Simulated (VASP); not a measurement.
Data:

```
TiO2
1.0
    5.03738     0.00000     0.00000
    0.00000     8.99469     0.00000
    0.00000     0.00000     5.34066
Ti O
8 16
Direct
  0.13791   0.37103   0.40258
  0.86209   0.62897   0.59742
  0.36209   0.62897   0.90258
  0.63791   0.37103   0.09742
  0.63791   0.12897   0.59742
  0.36209   0.87103   0.40258
  0.86209   0.87103   0.09742
  0.13791   0.12897   0.90258
  0.46471   0.26971   0.38999
  0.53529   0.73029   0.61001
  0.03529   0.73029   0.88999
  0.96471   0.26971   0.11001
  0.96471   0.23029   0.61001
  0.03529   0.76971   0.38999
  0.53529   0.76971   0.11001
  0.46471   0.23029   0.88999
  0.81663   0.01048   0.85119
  0.18337   0.98952   0.14881
  0.68337   0.98952   0.35119
  0.31663   0.01048   0.64881
  0.31663   0.48952   0.14881
  0.68337   0.51048   0.85119
  0.18337   0.51048   0.64881
  0.81663   0.48952   0.35119
```

These are PBE GGA, VASP's PBE PAW potentials (set 64) (plane waves; VASP 6.6.1) values and carry that method's errors. Run with LREAL = Auto, 400 eV cut-off, 3×2×3 Γ-centred mesh, Gaussian smearing of 0.010 eV, potentials Ti_sv O.

At this cut-off the stress carries a Pulay error, which pulls relaxed volumes low. Energy and stress use the plane-wave basis of the starting cell.

### Question
The ions, cell shape and volume are relaxed. Predict the relaxed structure.

### Answer

```
TiO2
1.0
    5.11111     0.00000     0.00000
    0.00000     9.13853     0.00000
    0.00000     0.00000     5.42917
Ti O
8 16
Direct
  0.13925   0.37103   0.40380
  0.86075   0.62897   0.59620
  0.36075   0.62897   0.90380
  0.63925   0.37103   0.09620
  0.63925   0.12897   0.59620
  0.36075   0.87103   0.40380
  0.86075   0.87103   0.09620
  0.13925   0.12897   0.90380
  0.46415   0.26920   0.39007
  0.53585   0.73080   0.60993
  0.03585   0.73080   0.89007
  0.96415   0.26920   0.10993
  0.96415   0.23080   0.60993
  0.03585   0.76920   0.39007
  0.53585   0.76920   0.10993
  0.46415   0.23080   0.89007
  0.81383   0.00912   0.85007
  0.18617   0.99088   0.14993
  0.68617   0.99088   0.35007
  0.31383   0.00912   0.64993
  0.31383   0.49088   0.14993
  0.68617   0.50912   0.85007
  0.18617   0.50912   0.64993
  0.81383   0.49088   0.35007
```
Space group Pbca (61), at a tolerance of 0.03 Å.

### Question
How do energy and volume change from the first to the last step?

### Answer
The energy (σ→0) changes by -24.3 meV/atom and the volume by +4.8 %, in 14 ionic steps.

The structure is brookite, from a computed database's TiO2 entry, with the starting cell scaled so that it is compressed (about 16 GPa at the first step). This run relaxes it, so the changes in energy and volume mostly undo that compression. Symmetry was kept, so distortions that lower it aren't found. The run is one of a series of settings (EDIFFG = -0.01, IBRION = 2, ISIF = 3, NSW = 50 against the base run), some of them coarse on purpose.
